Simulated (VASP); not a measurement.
Computed with HSE06 screened hybrid, VASP's PBE PAW potentials (set 64) (plane waves; VASP 6.6.1).

The input files of a VASP run:

### INCAR
```
SYSTEM  =  AlSi63
PREC  =  Normal; ENCUT  =  400; LREAL  =  Auto
LASPH  =  .TRUE.; ISYM  =  0; NELECT  =  253.0
EDIFF  =  1E-5; NELM  =  50; NELMIN  =  4
ALGO  =  Normal
ISMEAR  =  0; SIGMA  =  0.05
GGA  =  PE; LHFCALC  =  .TRUE.; AEXX  =  0.25
HFSCREEN  =  0.2; PRECFOCK  =  Fast
ISPIN  =  2; MAGMOM  =  64*0.0156; NUPDOWN  =  1
ISIF  =  0
LWAVE  =  .FALSE.; LCHARG  =  .FALSE.; LORBIT  =  10
```

POSCAR:
```
AlSi63
10.9370750
  0.9999999726   0.0000000000   0.0000000000
  0.0000000000   0.9999999726   0.0000000000
  0.0000000000   0.0000000000   0.9999999726
Si Al
63 1
Direct
  0.4998405207   0.9993387722   0.9997204929
  0.6252499418   0.1250133188   0.1250374295
  0.7499772726   0.2495065011   0.9998290659
  0.8758621979   0.3756169284   0.1249677098
  0.7499164083   0.9995126157   0.2499096282
  0.8759514955   0.1249969330   0.3754150482
  0.9999029267   0.9993927874   0.9996207396
  0.1252230175   0.1257244397   0.1255432483
  0.2500396864   0.2497012611   0.0000297324
  0.3755976347   0.3756744316   0.1257957664
  0.4999409110   0.4995006292   0.9996874478
  0.6249527231   0.6250805231   0.1254958000
  0.7497018938   0.7494159535   0.9998537172
  0.8750095502   0.8755829655   0.1255929391
  0.2501168890   0.0000250917   0.2499952254
  0.3756388980   0.1260975826   0.3758009536
  0.5006955103   0.2486620225   0.2488645187
  0.6291014419   0.3728979728   0.3723858556
  0.7511391006   0.4987292223   0.2484433044
  0.8749814367   0.6251346556   0.3755340038
  0.4999175529   0.9994319619   0.4997317551
  0.6247189338   0.1258645622   0.6248838978
  0.7510377034   0.2482926892   0.4988482228
  0.8750909067   0.3754016231   0.6250131487
  0.7495757807   0.9998637715   0.7494592714
  0.8750280907   0.1256468636   0.8754132169
  0.9997643966   0.4989315901   0.9998253443
  0.1244552992   0.6259793243   0.1249925932
  0.2500008297   0.7496156211   0.9998362536
  0.3748740896   0.8765621236   0.1249679905
  0.0001144262   0.2496346355   0.2497849471
  0.1254239295   0.3756813697   0.3756420331
  0.2491935998   0.4996816977   0.2488840766
  0.3712091819   0.6303900907   0.3719342737
  0.4995985176   0.7504241104   0.2485554492
  0.6249746353   0.8754100241   0.3755040587
  0.9997081951   0.9992253477   0.4992976332
  0.1243878106   0.1248817822   0.6256895569
  0.2490036463   0.2485473971   0.5001615645
  0.3708420933   0.3724101054   0.6304302172
  0.6295038826   0.6303134465   0.6305590657
  0.7504526743   0.7499782197   0.4998540910
  0.8756392578   0.8763637265   0.6259100333
  0.2500562358   0.9995354061   0.7496661944
  0.3749166223   0.1249157319   0.8763904294
  0.4993956286   0.2482852368   0.7507823741
  0.6249307713   0.3753174075   0.8754893105
  0.7507665105   0.4992452049   0.7505389444
  0.8759663816   0.6261439297   0.8763102104
  0.9997935455   0.7495941199   0.2499981048
  0.1244593616   0.8766196539   0.3752850482
  0.9999102427   0.4995121124   0.4997237956
  0.1251001844   0.6252250034   0.6251132909
  0.2486725634   0.7506311625   0.4991361152
  0.3751671704   0.8755681593   0.6251763278
  0.9998688630   0.2496187918   0.7497563117
  0.1242102192   0.3755034830   0.8766291373
  0.2482334814   0.4989062209   0.7512684591
  0.3750406233   0.6252635411   0.8756397204
  0.4999237679   0.7503499943   0.7506767354
  0.6255378473   0.8765402959   0.8762994837
  0.9999877490   0.7494041208   0.7494320528
  0.1252433575   0.8755428080   0.8753239425
  0.4993039830   0.4982049247   0.4993686900
```

### KPOINTS
```
Automatic
0
Gamma
 1 1 1
0 0 0
```

POTCAR, in this order: Si Al (PBE.64 set). Program: vasp_gam. Read from the step before: WAVECAR.

Output

OSZICAR:
```
       N       E                     dE             d eps       ncg     rms          rms(c)
DAV:   1    -0.404632791184E+03   -0.40463E+03   -0.12486E+01   636   0.809E+00    0.203E+01
DAV:   2    -0.404736616636E+03   -0.10383E+00   -0.31848E-01   792   0.125E+00    0.145E+01
DAV:   3    -0.404723660840E+03    0.12956E-01   -0.14523E-02   684   0.225E-01    0.865E+00
DAV:   4    -0.404717959033E+03    0.57018E-02   -0.35734E-03   711   0.110E-01    0.501E+00
DAV:   5    -0.404716062980E+03    0.18961E-02   -0.11843E-03   702   0.572E-02    0.288E+00
DAV:   6    -0.404715458758E+03    0.60422E-03   -0.53621E-04   711   0.342E-02    0.165E+00
DAV:   7    -0.404715292592E+03    0.16617E-03   -0.27446E-04   684   0.221E-02    0.940E-01
DAV:   8    -0.404715261868E+03    0.30724E-04   -0.14410E-04   675   0.146E-02    0.534E-01
DAV:   9    -0.404715268305E+03   -0.64369E-05   -0.77544E-05   513   0.101E-02
   1 F= -.40471527E+03 E0= -.40471527E+03  d E =-.288037E-05  mag=     1.0000
```

OUTCAR:
```
------------------------ aborting loop because EDIFF is reached ----------------------------------------
  volume of cell :     1308.29
      direct lattice vectors                 reciprocal lattice vectors
    10.937074700  0.000000000  0.000000000     0.091432127  0.000000000  0.000000000
     0.000000000 10.937074700  0.000000000     0.000000000  0.091432127  0.000000000
     0.000000000  0.000000000 10.937074700     0.000000000  0.000000000  0.091432127
 POSITION                                       TOTAL-FORCE (eV/Angst)
 -----------------------------------------------------------------------------------
      5.46679     10.92984     10.93402         0.026173     -0.039877     -0.041681
      6.83841      1.36728      1.36754         0.006523      0.041973      0.043615
      8.20256      2.72887     10.93521         0.005298     -0.031122     -0.042214
      9.57937      4.10815      1.36678        -0.005083      0.042903      0.035577
      8.20189     10.93174      2.73328         0.008021     -0.037378     -0.041528
      9.58035      1.36710      4.10594        -0.012133      0.038730      0.041365
     10.93601     10.93043     10.93293         0.007157     -0.029422     -0.030775
      1.36957      1.37506      1.37308        -0.013704      0.028448      0.032579
      2.73470      2.73100      0.00033         0.008144     -0.030376     -0.030574
      4.10794      4.10878      1.37584         0.008090      0.028311      0.038481
      5.46789      5.46308     10.93366         0.000363     -0.018727     -0.032780
      6.83515      6.83655      1.37256        -0.008645      0.022376      0.036137
      8.19955      8.19642     10.93547         0.000735     -0.030867     -0.029572
      9.57004      9.57632      1.37362         0.003394      0.047019      0.033291
      2.73555      0.00027      2.73422         0.008980     -0.030347     -0.031487
      4.10839      1.37914      4.11016         0.005798      0.028958      0.034879
      5.47614      2.71964      2.72185        -0.015303     -0.045127     -0.047503
      6.88053      4.07841      4.07281         0.002716      0.071292      0.060671
      8.21526      5.45464      2.71724         0.016666     -0.059247     -0.051792
      9.56974      6.83714      4.10724         0.000975      0.020979      0.030300
      5.46764     10.93086      5.46560         0.001223     -0.028132     -0.024890
      6.83260      1.37659      6.83440        -0.005152      0.034185      0.023395
      8.21416      2.71560      5.45594         0.017763     -0.044326     -0.046230
      9.57093      4.10580      6.83582        -0.007674      0.018913      0.025667
      8.19817     10.93558      8.19689        -0.000594     -0.028770     -0.034906
      9.57025      1.37421      9.57446         0.001321      0.031587      0.051753
     10.93450      5.45685     10.93516         0.007621     -0.065393     -0.043370
      1.36118      6.84638      1.36705        -0.006208      0.073767      0.038301
      2.73428      8.19860     10.93528         0.009534     -0.035183     -0.036776
      4.10003      9.58703      1.36678        -0.048973      0.030804      0.036277
      0.00125      2.73027      2.73192         0.014743     -0.037609     -0.036653
      1.37177      4.10886      4.10842        -0.006296      0.018819      0.034768
      2.72545      5.46506      2.72206         0.019132     -0.058454     -0.019488
      4.05994      6.89462      4.06787        -0.083929      0.101523      0.030682
      5.46415      8.20744      2.71847         0.050581     -0.049041     -0.018540
      6.83539      9.57442      4.10692        -0.008739      0.033223      0.022974
     10.93388     10.92860      5.46086         0.011009     -0.033252     -0.066379
      1.36044      1.36584      6.84321        -0.003695      0.041883      0.084289
      2.72337      2.71838      5.47030         0.021191     -0.013748     -0.073380
      4.05593      4.07308      6.89506        -0.068613      0.040789      0.105748
      6.88493      6.89379      6.89647         0.040783      0.111326      0.116575
      8.20776      8.20257      5.46694        -0.019689     -0.055877     -0.080192
      9.57693      9.58486      6.84562        -0.002178      0.038741      0.084002
      2.73488     10.93199      8.19916         0.006709     -0.030373     -0.034624
      4.10049      1.36621      9.58515        -0.047759      0.036294      0.036108
      5.46193      2.71551      8.21136         0.045143     -0.009127     -0.053199
      6.83491      4.10487      9.57529        -0.004971      0.022402      0.032108
      8.21119      5.46028      8.20870        -0.020783     -0.063621     -0.061312
      9.58051      6.84818      9.58427        -0.006941      0.073776      0.036691
     10.93482      8.19837      2.73425         0.001084     -0.034493     -0.034779
      1.36122      9.58765      4.10452        -0.015378      0.039638      0.029711
     10.93609      5.46320      5.46552         0.002737     -0.020287     -0.024471
      1.36823      6.83813      6.83691        -0.009901      0.022950      0.030687
      2.71975      8.20971      5.45909         0.018958     -0.046412     -0.033568
      4.10323      9.57615      6.83760        -0.002513      0.033304      0.030186
     10.93564      2.73010      8.20014        -0.002647     -0.028646     -0.034230
      1.35850      4.10691      9.58776        -0.013079      0.029086      0.041007
      2.71495      5.45657      8.21668         0.021708     -0.049922     -0.051020
      4.10185      6.83855      9.57694        -0.002265      0.024868      0.040148
      5.46770      8.20663      8.21021        -0.024586     -0.066946     -0.066832
      6.84155      9.58679      9.58415         0.019641      0.034805      0.043751
     10.93694      8.19629      8.19659         0.005661     -0.032764     -0.032059
      1.36980      9.57588      9.57348        -0.013457      0.043732      0.048843
      5.46092      5.44890      5.46163         0.055313     -0.122537     -0.123760
 -----------------------------------------------------------------------------------
    total drift:                               -0.016141      0.064251      0.062484
  FREE ENERGIE OF THE ION-ELECTRON SYSTEM (eV)
  ---------------------------------------------------
  free  energy   TOTEN  =      -404.7152683050 eV

  energy  without entropy=     -404.7152654247  energy(sigma->0) =     -404.71526686

  exchange ACFDT corr.  =         0.00000000  see jH, gK, PRB 81, 115126

 total charge

# of ion       s       p       d       tot
------------------------------------------
    1        0.753   0.957   0.000   1.710
    2        0.751   0.954   0.000   1.705
    3        0.750   0.952   0.000   1.702
    4        0.751   0.958   0.000   1.708
    5        0.749   0.952   0.000   1.702
    6        0.751   0.956   0.000   1.707
    7        0.750   0.951   0.000   1.701
    8        0.750   0.951   0.000   1.702
    9        0.750   0.952   0.000   1.702
   10        0.749   0.952   0.000   1.702
   11        0.749   0.955   0.000   1.704
   12        0.749   0.953   0.000   1.702
   13        0.750   0.953   0.000   1.702
   14        0.750   0.951   0.000   1.701
   15        0.750   0.952   0.000   1.702
   16        0.749   0.953   0.000   1.702
   17        0.751   0.949   0.000   1.700
   18        0.758   0.974   0.000   1.732
   19        0.750   0.955   0.000   1.705
   20        0.749   0.952   0.000   1.701
   21        0.749   0.956   0.000   1.704
   22        0.749   0.953   0.000   1.702
   23        0.750   0.953   0.000   1.703
   24        0.749   0.952   0.000   1.701
...
```
(Selected blocks of OUTCAR.)

File OUTCAR:
```
 val. band max:        5.2722415867   @ k =   0.0000   0.0000   0.0000

 cond. band min:       5.5779213099   @ k =   0.0000   0.0000   0.0000


 Fermi energy:         5.4281160173

 spin component 1

 k-point     1 :       0.0000    0.0000    0.0000
  band No.  band energies     occupation
      1      -7.8658      1.00000
      2      -6.7300      1.00000
      3      -6.7272      1.00000
      4      -6.7157      1.00000
      5      -6.7080      1.00000
      6      -6.6924      1.00000
      7      -6.5457      1.00000
      8      -5.6902      1.00000
      9      -5.6865      1.00000
     10      -5.6814      1.00000
     11      -5.6731      1.00000
     12      -5.6697      1.00000
     13      -5.6654      1.00000
     14      -5.6623      1.00000
     15      -5.6545      1.00000
     16      -5.6444      1.00000
     17      -5.6314      1.00000
     18      -5.6175      1.00000
     19      -5.4964      1.00000
     20      -5.3603      1.00000
     21      -5.3414      1.00000
     22      -5.3326      1.00000
     23      -4.8654      1.00000
     24      -3.3760      1.00000
     25      -3.3708      1.00000
     26      -3.3608      1.00000
     27      -3.3306      1.00000
     28      -3.3262      1.00000
     29      -3.3145      1.00000
     30      -3.2195      1.00000
     31      -3.2164      1.00000
     32      -3.2120      1.00000
     33      -3.1999      1.00000
     34      -3.1847      1.00000
     35      -3.1782      1.00000
     36      -3.1750      1.00000
     37      -3.1503      1.00000
     38      -3.1189      1.00000
     39      -3.0998      1.00000
     40      -3.0745      1.00000
     41      -2.5320      1.00000
     42      -2.3351      1.00000
     43      -2.3281      1.00000
     44      -2.2724      1.00000
     45      -2.0141      1.00000
     46      -0.8014      1.00000
     47      -0.7990      1.00000
     48      -0.7882      1.00000
     49      -0.7682      1.00000
...
```

The cell is charged, with a uniform compensating background. The supercell is sampled at Γ alone, which is coarse: total energies, pressure and levels can be off, energies of defects by several tenths of an eV.

The cell is a supercell with a defect, built from Si (diamond): Al_Si, charge +2. Al is a shallow acceptor in Si, so this charge puts holes in the valence band rather than emptying a deep defect level. The "cond. band min" printed above is an empty valence state, and its distance from the "val. band max" isn't silicon's band gap. The cell's shape comes from a PBE relaxation.
